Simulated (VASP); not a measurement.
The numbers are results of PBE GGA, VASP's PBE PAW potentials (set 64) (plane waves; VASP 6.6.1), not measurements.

VASP input:

INCAR:
```
! general
SYSTEM   =  Al2Ga2N4
PREC     =  Accurate
ENCUT    =  500
LREAL    =  .False.
LASPH    =  .True.

! electronic loop
EDIFF    =  1E-6
NELM     =  100
ALGO     =  Normal
LMAXMIX  =  4

! smearing
ISMEAR   =  0
SIGMA    =  0.05

! functional
GGA      =  PE

! output
LWAVE    =  .True.
LCHARG   =  .False.
```

File KPOINTS:
```
Automatic
0
gamma
4 6 4
```

**POSCAR**
```
Al2Ga2N4
1
    3.1725155735    -5.4934828191     0.0000000000
    1.5856184840     2.7463725979     0.0000000000
    0.0000000000     0.0000000000     5.1361386454
Ga N Al
2 4 2
Direct
  0.3356315141   0.3356315141   0.5019086705
  0.1643674859   0.6643684859   0.0019086705
  0.3417267248   0.3417267248   0.8853342647
  0.1582722752   0.6582732752   0.3853342647
  0.8243252847   0.3243242847   0.8752328622
  0.6756747153   0.6756757153   0.3752328622
  0.8308624728   0.3308614728   0.5015242026
  0.6691375272   0.6691385272   0.0015242026
```

POTCAR, in this order: Ga_d N Al (PBE.64 set). Program: vasp_std.

Output of the run:

**OSZICAR**
```
       N       E                     dE             d eps       ncg     rms          rms(c)
DAV:   1     0.502123821043E+03    0.50212E+03   -0.24014E+04  2725   0.246E+03
DAV:   2     0.197629905556E+02   -0.48236E+03   -0.46563E+03  3087   0.607E+02
DAV:   3    -0.581944036945E+02   -0.77957E+02   -0.76730E+02  2962   0.180E+02
DAV:   4    -0.627989725690E+02   -0.46046E+01   -0.45864E+01  3870   0.485E+01
DAV:   5    -0.628739534063E+02   -0.74981E-01   -0.74879E-01  3129   0.594E+00    0.162E+01
DAV:   6    -0.538589739234E+02    0.90150E+01   -0.38269E+01  4226   0.644E+01    0.508E+00
DAV:   7    -0.540938812615E+02   -0.23491E+00   -0.35444E+00  3090   0.127E+01    0.391E+00
DAV:   8    -0.540907162086E+02    0.31651E-02   -0.57278E-01  3903   0.110E+01    0.101E+00
DAV:   9    -0.540580061189E+02    0.32710E-01   -0.17934E-01  4587   0.700E+00    0.434E-01
DAV:  10    -0.540587573263E+02   -0.75121E-03   -0.13884E-02  3052   0.871E-01    0.173E-01
DAV:  11    -0.540590367510E+02   -0.27942E-03   -0.20884E-03  4226   0.716E-01    0.413E-02
DAV:  12    -0.540590849159E+02   -0.48165E-04   -0.41628E-04  3392   0.197E-01    0.206E-02
DAV:  13    -0.540590965353E+02   -0.11619E-04   -0.34876E-05  3215   0.566E-02    0.900E-03
DAV:  14    -0.540590976078E+02   -0.10725E-05   -0.10484E-05  3836   0.339E-02    0.415E-03
DAV:  15    -0.540590976524E+02   -0.44594E-07   -0.15787E-06  2375   0.122E-02
   1 F= -.54059098E+02 E0= -.54059098E+02  d E =-.505054E-11
```

File OUTCAR:
```
------------------------ aborting loop because EDIFF is reached ----------------------------------------
  FORCE on cell =-STRESS in cart. coord.  units (eV):
  Direction    XX          YY          ZZ          XY          YZ          ZX
  --------------------------------------------------------------------------------------
  Total        0.0067219      0.0136718     -0.0208206      0.0060188      0.0000000      0.0000000
  in kB        0.1203456      0.2447741     -0.3727618      0.1077581      0.0000000      0.0000000
  external PRESSURE =      -0.0025474 kB  Pullay stress =       0.0000000 kB
  volume of cell :       89.49
      direct lattice vectors                 reciprocal lattice vectors
     3.172515574 -5.493482819  0.000000000     0.157624823 -0.091004707  0.000000000
     1.585618484  2.746372598  0.000000000     0.315291981  0.182082798  0.000000000
     0.000000000  0.000000000  5.136138645     0.000000000  0.000000000  0.194698794
 POSITION                                       TOTAL-FORCE (eV/Angst)
 -----------------------------------------------------------------------------------
      1.59698     -0.92202      2.57787         0.008387     -0.004842      0.010775
      1.57489      0.92165      0.00980        -0.008387      0.004842      0.010775
      1.62598     -0.93876      4.54720        -0.006397      0.003694      0.004121
      1.54589      0.93840      1.97913         0.006397     -0.003694      0.004121
      3.12944     -3.63770      4.49532        -0.000761      0.000440     -0.006796
      3.21495     -1.85615      1.92725         0.000761     -0.000440     -0.006796
      3.16054     -3.65566      2.57590        -0.004247      0.002452     -0.008099
      3.18385     -1.83819      0.00783         0.004247     -0.002452     -0.008099
 -----------------------------------------------------------------------------------
    total drift:                               -0.000447      0.002790      0.000350
  FREE ENERGIE OF THE ION-ELECTRON SYSTEM (eV)
  ---------------------------------------------------
  free  energy   TOTEN  =       -54.0590976524 eV

  energy  without entropy=      -54.0590976524  energy(sigma->0) =      -54.05909765
```
(Selected blocks of OUTCAR.)
